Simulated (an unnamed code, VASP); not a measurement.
# NiTe2 (1T-NiTe2, 3 layers): VASP beside the unnamed code, part 2 of 2

Aim: how closely do two programs agree when they are given the same cell, functional and k mesh? The structure shown is the start of the unnamed-code relaxation below; VASP solves that cell, so the two are compared at the walk's first step.

VASP 6.6.1 and the unnamed code.

So far: Set-up; the unnamed code: relaxation, PBE with D3(BJ); VASP: single point, PBE with D3(BJ), start cell.

**3. VASP: single point, PBE with D3(BJ), start cell (continued)**

Level of this step: PBE with D3(BJ), no spin polarisation; plane waves and PAW (Te, Ni) (VASP).

Numbers of over 12 decimals in the logs are rounded to 6 here.

OUTCAR, selected parts (step 3):

```text
ion  position               nearest neighbor table
   1  0.667  0.333  0.381-   7 2.52   7 2.52   7 2.52   2 3.32   2 3.32   2 3.32
   2  0.333  0.667  0.423-   7 2.52   7 2.52   7 2.52   1 3.32   1 3.32   1 3.32
   3  0.667  0.333  0.479-   8 2.52   8 2.52   8 2.52   4 3.32   4 3.32   4 3.32
   4  0.333  0.667  0.521-   8 2.52   8 2.52   8 2.52   3 3.32   3 3.32   3 3.32
   5  0.667  0.333  0.577-   9 2.52   9 2.52   9 2.52   6 3.32   6 3.32   6 3.32
   6  0.333  0.667  0.619-   9 2.52   9 2.52   9 2.52   5 3.32   5 3.32   5 3.32
   7  0.000  0.000  0.402-   1 2.52   2 2.52   1 2.52   1 2.52   2 2.52   2 2.52
   8  0.000  0.000  0.500-   3 2.52   3 2.52   3 2.52   4 2.52   4 2.52   4 2.52
   9  0.000  0.000  0.598-   6 2.52   5 2.52   6 2.52   6 2.52   5 2.52   5 2.52

  LATTYP: Found a hexagonal cell.
 ALAT       =     3.7800000000
 C/A-ratio  =    15.6645198413

 Subroutine GETGRP returns: Found 12 space group operations
 (whereof 12 operations were pure point group operations)

The static configuration has the point symmetry D_3d.

 Found     19 irreducible k-points:

   k-points           NKPTS =     19   k-points in BZ     NKDIM =     19   number of bands    NBANDS=     42

   dimension x,y,z NGX =    28 NGY =   28 NGZ =  448
   dimension x,y,z NGXF=    56 NGYF=   56 NGZF=  896

   ENCUT  =  520.0 eV  38.22 Ry    6.18 a.u.   7.03  7.03110.09*2*pi/ulx,y,z

   NELECT =      66.0000    total number of electrons

 k-points in reciprocal lattice and weights: Automatic mesh
   0.00000000  0.00000000  0.00000000       0.007
   0.08333333 -0.00000000  0.00000000       0.042
   0.16666667  0.00000000  0.00000000       0.042
   0.25000000  0.00000000  0.00000000       0.042
   0.33333333  0.00000000  0.00000000       0.042
   0.41666667  0.00000000  0.00000000       0.042
   0.50000000  0.00000000  0.00000000       0.021
   0.08333333  0.08333333  0.00000000       0.042
   0.16666667  0.08333333  0.00000000       0.083
[...]
0.33333333  0.25000000  0.00000000       0.083
   0.33333333  0.33333333  0.00000000       0.014

 dipolmoment           0.000000      0.000000      0.000002 electrons x Angstroem

 average (electrostatic) potential at core
       1 -95.8277       2 -95.9650       3 -95.9149       4 -95.9149       5 -95.9650
       6 -95.8277       7 -92.9578       8 -92.8942       9 -92.9578

 E-fermi :  -0.8141

 k-point     1 :       0.0000    0.0000    0.0000
  band No.  band energies     occupation
    ...
     24      -2.4130      2.00000
     25      -2.0332      1.99999
     26      -0.9928      1.71309
     27      -0.7523      0.70049
     28      -0.7523      0.70049
     29      -0.6901      0.44867
     30      -0.6901      0.44867
     31      -0.6363      0.28894
     32      -0.6363      0.28894
     33      -0.0236      0.00074
    ...

 k-point     2 :       0.0833   -0.0000    0.0000
  band No.  band energies     occupation
    ...
     28      -1.2295      1.96908
     29      -0.9968      1.72281
     30      -0.9263      1.50854
     31      -0.8562      1.20729
     32      -0.7627      0.74818
     33      -0.0008      0.00059
     34       0.1318      0.00016
     35       0.2685      0.00004
     36       0.4134      0.00001
     37       0.5526      0.00000
    ...

 k-point     3 :       0.1667    0.0000    0.0000
  band No.  band energies     occupation
    ...
     28      -1.5205      1.99829
     29      -1.4828      1.99751
     30      -1.4481      1.99648
     31      -1.3664      1.99204
     32      -0.9524      1.59891
     33      -0.6134      0.23686
     34      -0.4814      0.06930
     35      -0.2041      0.00447
     36       0.2299      0.00006
     37       0.5352      0.00000
    ...

 Edisp (eV)   -3.68429

  Total       4.30663     4.30663     3.38466     0.00000     0.00000     0.00000
  in kB       9.41726     9.41726     7.40120     0.00000     0.00000     0.00000
  external pressure =        8.75 kB  Pullay stress =        0.00 kB

  energy-cutoff  :      520.00
  volume of cell :      732.69
      direct lattice vectors                 reciprocal lattice vectors
     3.780000000  0.000000000  0.000000000     0.264550265  0.152738168  0.000000000
    -1.890000000  3.273576000  0.000000000     0.000000000  0.305476335  0.000000000
     0.000000000  0.000000000 59.211885000     0.000000000  0.000000000  0.016888501

 POSITION                                       TOTAL-FORCE (eV/Angst)
 -----------------------------------------------------------------------------------
      1.89000      1.09119     22.55000         0.000000     -0.000000     -0.951889
     -0.00000      2.18238     25.05396         0.000000      0.000000      1.101338
      1.89000      1.09119     28.35396        -0.000000     -0.000000     -1.161327
     -0.00000      2.18238     30.85792         0.000000      0.000000      1.161327
      1.89000      1.09119     34.15792        -0.000000     -0.000000     -1.101338
     -0.00000      2.18238     36.66189         0.000000      0.000000      0.951889
      0.00000      0.00000     23.80198         0.000000     -0.000000      0.209894
      0.00000      0.00000     29.60594        -0.000000      0.000000      0.000000
      0.00000      0.00000     35.40990        -0.000000      0.000000     -0.209894
 -----------------------------------------------------------------------------------
    total drift:                               -0.000000     -0.000000      0.000191

  FREE ENERGIE OF THE ION-ELECTRON SYSTEM (eV)
  ---------------------------------------------------
  free  energy   TOTEN  =       -40.3714955730 eV

  energy  without entropy=      -40.2150660668  energy(sigma->0) =      -40.29328082

 vacuum level on the upper side and lower side of the slab         3.536         3.536

 total charge
# of ion       s       p       d       tot
------------------------------------------
    1        1.392   1.918   0.062   3.372
    2        1.402   1.891   0.066   3.359
    3        1.401   1.898   0.066   3.365
    4        1.401   1.898   0.066   3.365
    5        1.402   1.891   0.066   3.359
    6        1.392   1.918   0.062   3.372
    7        0.470   0.594   8.418   9.482
    8        0.470   0.588   8.422   9.480
    9        0.470   0.594   8.418   9.482
--------------------------------------------------
tot          9.800  13.191  25.647  48.637

[... 3 further parts left out ...]
```

This run has no spin polarisation, so a moment on Ni, if there is one, isn't seen.

**4. Side by side**

Known differences besides the potentials themselves: the unnamed code cuts the interaction across the vacuum, VASP repeats the sheet with a dipole correction (LDIPOL); the data sets hold 150 valence electrons in the unnamed code (on its default PAW (the set named soft_2) files) and 66 in VASP; the cutoff is 420 eV in the unnamed code and 520 eV in VASP. Total energies have different zeros and are not compared.

Forces (eV/Å; atoms numbered as in POSCAR):

| atom | unnamed code x, y, z | VASP x, y, z |
| --- | --- | --- |
| Te1 | 0.000, 0.000, -0.958 | 0.000, 0.000, -0.952 |
| Te2 | 0.000, 0.000, 1.101 | 0.000, 0.000, 1.101 |
| Te3 | 0.000, 0.000, -1.154 | 0.000, 0.000, -1.161 |
| Te4 | 0.000, 0.000, 1.154 | 0.000, 0.000, 1.161 |
| Te5 | 0.000, 0.000, -1.101 | 0.000, 0.000, -1.101 |
| Te6 | 0.000, 0.000, 0.958 | 0.000, 0.000, 0.952 |
| Ni7 | 0.000, 0.000, 0.210 | 0.000, 0.000, 0.210 |
| Ni8 | 0.000, 0.000, 0.000 | 0.000, 0.000, 0.000 |
| Ni9 | 0.000, 0.000, -0.210 | 0.000, 0.000, -0.210 |

The forces differ by 2.7 meV/Å r.m.s., which is 0.5 % of the r.m.s. force of 0.510 eV/Å (both taken over all components). VASP's last cycles still show a density residual of 9e-03, so its state may not be settled. Where the cell holds vacuum, a pressure given here is an average over it and none of the material.

**5. Summary of results**

| Property | Result |
| --- | --- |
| r.m.s. force difference (single point, PBE with D3(BJ), start cell) | 0.52 % of the r.m.s. force |

In words: The r.m.s. force difference is 0.52 % of the r.m.s. force (single point, PBE with D3(BJ), start cell), within the 3 % picked in this series as the mark of a large difference. The data sets hold unlike numbers of valence electrons (150 in the unnamed code and 66 in VASP), so part of the differences may come from the potentials. Such differences can come from data sets, numerical settings and the points named under the comparisons, not from the functional's error against experiment.

Measured cost of the runs behind these results (NiTe2, 9 atoms, k-mesh 12×12×1), on shared hosts:

| program | run | level | cutoff | hardware | wall time |
| --- | --- | --- | --- | --- | --- |
| VASP | SCF | PBE+D3(BJ) | 520 eV | 2 MPI ranks of Intel Xeon Platinum 8559C (Emerald Rapids) | not given |
| unnamed code | cell relaxation | PBE-D3(BJ) | 420 eV | 4 threads of Arm Neoverse V2 | 3 min |

[Lines on the potential files, build, host, timing and source positions are cut from VASP's logs without a mark.]

[Logs are printed without paths, hosts, clocks, repeated set-up lines and the standing remarks that a program may print on its own settings, such as how far it seeks lower states.]

[Hosts, paths, dates, database ids (printed as entryN), source tags and the programs' standing remarks are cut or masked in the printed files.]

[VASP runs that did not converge can be left out without a line of their own.]
